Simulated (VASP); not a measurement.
Output of a VASP run:

**OSZICAR**
```
       N       E                     dE             d eps       ncg     rms          rms(c)
DAV:   1     0.189058032565E+03    0.18906E+03   -0.14939E+04  3144   0.103E+03
DAV:   2    -0.269405696210E+02   -0.21600E+03   -0.21389E+03  3664   0.294E+02
DAV:   3    -0.436101955710E+02   -0.16670E+02   -0.16575E+02  5680   0.595E+01
DAV:   4    -0.441451248179E+02   -0.53493E+00   -0.53430E+00  3808   0.117E+01
DAV:   5    -0.441657696118E+02   -0.20645E-01   -0.20644E-01  4920   0.184E+00    0.235E+01
DAV:   6    -0.425750132110E+02    0.15908E+01   -0.72614E+00  3768   0.131E+01    0.968E+00
DAV:   7    -0.425174125409E+02    0.57601E-01   -0.74485E-01  4840   0.420E+00    0.306E+00
DAV:   8    -0.425051317590E+02    0.12281E-01   -0.10602E-01  3976   0.188E+00    0.822E-01
DAV:   9    -0.425039704242E+02    0.11613E-02   -0.27760E-02  4464   0.880E-01    0.265E-01
DAV:  10    -0.425036303438E+02    0.34008E-03   -0.43871E-03  4448   0.450E-01    0.166E-01
DAV:  11    -0.425036640621E+02   -0.33718E-04   -0.44127E-04  3864   0.148E-01    0.481E-02
DAV:  12    -0.425036674576E+02   -0.33955E-05   -0.86140E-05  4368   0.596E-02    0.171E-02
DAV:  13    -0.425036658521E+02    0.16055E-05   -0.86907E-06  3456   0.194E-02    0.760E-03
DAV:  14    -0.425036648197E+02    0.10325E-05   -0.11249E-06  2800   0.749E-03    0.166E-03
DAV:  15    -0.425036647293E+02    0.90360E-07   -0.33918E-07  2560   0.393E-03
   1 F= -.42503665E+02 E0= -.42502979E+02  d E =-.137202E-02
```

File OUTCAR:
```
------------------------ aborting loop because EDIFF is reached ----------------------------------------
  FORCE on cell =-STRESS in cart. coord.  units (eV):
  Direction    XX          YY          ZZ          XY          YZ          ZX
  --------------------------------------------------------------------------------------
  Total        1.0651585      1.1795415      0.2225799     -0.3872515     -0.8953201     -0.0919630
  in kB       16.9629651     18.7845482      3.5446509     -6.1670955    -14.2582373     -1.4645375
  external PRESSURE =      13.0973881 kB  Pullay stress =       0.0000000 kB
  volume of cell :      100.61
      direct lattice vectors                 reciprocal lattice vectors
     1.841740000 -7.435570000  0.000000000     0.271482403 -0.067244340  0.000000000
     1.841740000  7.435570000  0.000000000     0.271482403  0.067244340  0.000000000
     0.000000000  0.000000000  3.673250000     0.000000000  0.000000000  0.272238481
 POSITION                                       TOTAL-FORCE (eV/Angst)
 -----------------------------------------------------------------------------------
      1.79831     -5.83006      2.72129         0.264469     -0.369062      0.362410
      1.84545      5.82204      1.00749         0.193562      0.638122     -1.273977
      1.78430      0.74925      0.93545         0.204446      0.273827     -0.588630
      1.87921     -0.78019      2.72097        -0.349691     -0.085036      1.185065
      1.88546      3.70762      2.70158        -0.302521     -0.037226      0.402910
      1.85771     -3.66866      0.93297        -0.010266     -0.420625     -0.087779
 -----------------------------------------------------------------------------------
    total drift:                               -0.000012      0.000119      0.000029
  FREE ENERGIE OF THE ION-ELECTRON SYSTEM (eV)
  ---------------------------------------------------
  free  energy   TOTEN  =       -42.5036647293 eV

  energy  without entropy=      -42.5022927089  energy(sigma->0) =      -42.50297872
```
(Selected blocks of OUTCAR.)

**POSCAR**
```
ZrSi2
1
    1.8417400000    -7.4355700000     0.0000000000
    1.8417400000     7.4355700000     0.0000000000
    0.0000000000     0.0000000000     3.6732500000
Zr Si
2 4
Direct
  0.8802470000   0.0961700000   0.7408400000
  0.1095070000   0.8925050000   0.2742770000
  0.4340230000   0.5347880000   0.2546650000
  0.5626370000   0.4577100000   0.7407530000
  0.2625540000   0.7611870000   0.7354740000
  0.7510330000   0.2576400000   0.2539910000
```

Task: Reconstruct the remaining input files.

Result: This is not unique; one that fits is the input of the run itself, PBE GGA, plane waves, VASP's PBE PAW potentials (set 64).

**KPOINTS**
```
Automatic mesh
0
Gamma
5 5 5
0.5 0.5 0.5
```

**INCAR**
```
! general
SYSTEM  = ZrSi2
PREC    = Accurate
ENCUT   = 300
LREAL   = .False.   ! projection in real space or not
LASPH   = .True.   ! aspherical one-centre terms

! electronic loop
EDIFF   = 1E-6   ! SCF stop (eV)
NELM    = 100   ! most electronic steps
ALGO    = Normal
LMAXMIX = 4   ! l cut-off of mixed one-centre charges

! smearing
ISMEAR  = 0   ! Gaussian
SIGMA   = 0.05

! functional
GGA     = PE

! ions
ISIF    = 2

! output
LWAVE   = .False.
LCHARG  = .False.
```

POTCAR, in this order: Zr_sv Si (PBE.64 set). Program: vasp_std.

At this cut-off the stress carries a Pulay error, which pulls relaxed volumes low.

The structure comes from a computed database's ZrSi2 entry, a phase known from measurement. The cell was not relaxed at this level, atoms are displaced from their ideal sites.
